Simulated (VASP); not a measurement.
VASP runs on Tb (hcp) share one base input (PBE GGA, plane waves, VASP's PBE PAW potentials (set 64)) and change the settings named in each case.

File POSCAR:
```
Tb
11.380
  0.1581722320  -0.2739623023   0.0000000000
  0.1581722320   0.2739623023   0.0000000000
  0.0000000000   0.0000000000   0.5000000000
Tb
2
Cartesian
  0.1581722320   0.0913209501   0.1250000000
  0.1581722320  -0.0913209501   0.3750000000
```

**KPOINTS**
```
Automatic mesh
0
Gamma
10 10 5
0 0 0
```

**INCAR**
```
# general
SYSTEM   =  Tb
PREC     =  Accurate
ENCUT    =  550
LREAL    =  .FALSE.
LASPH    =  .TRUE.

# electronic loop
EDIFF    =  1E-7
NELM     =  100
ALGO     =  Normal
LMAXMIX  =  6

# smearing
ISMEAR   =  1
SIGMA    =  0.1

# functional
GGA      =  PE

# ions
ISIF     =  2

# output
LWAVE    =  .FALSE.
LCHARG   =  .FALSE.
```

POTCAR, in this order: Tb_3 (PBE.64 set). Program: vasp_std.

```csv
change,electronic steps
base run,13
"NBANDS = 10, NEDOS = 601",13
"NBANDS = 11, NEDOS = 601",12
"NBANDS = 13, NEDOS = 601",13
"NBANDS = 17, NEDOS = 601",13
"NBANDS = 25, NEDOS = 601",13
"NBANDS = 41, NEDOS = 601",13
"NBANDS = 73, NEDOS = 601",12
"NBANDS = 137, NEDOS = 601",12
```
 The 4f electrons are frozen in the core of the lanthanide potential, so the 4f levels and their magnetism are missing from this metal, which was run without spin polarisation.

The compound is Tb in the hcp structure. The cell was not relaxed at this level.
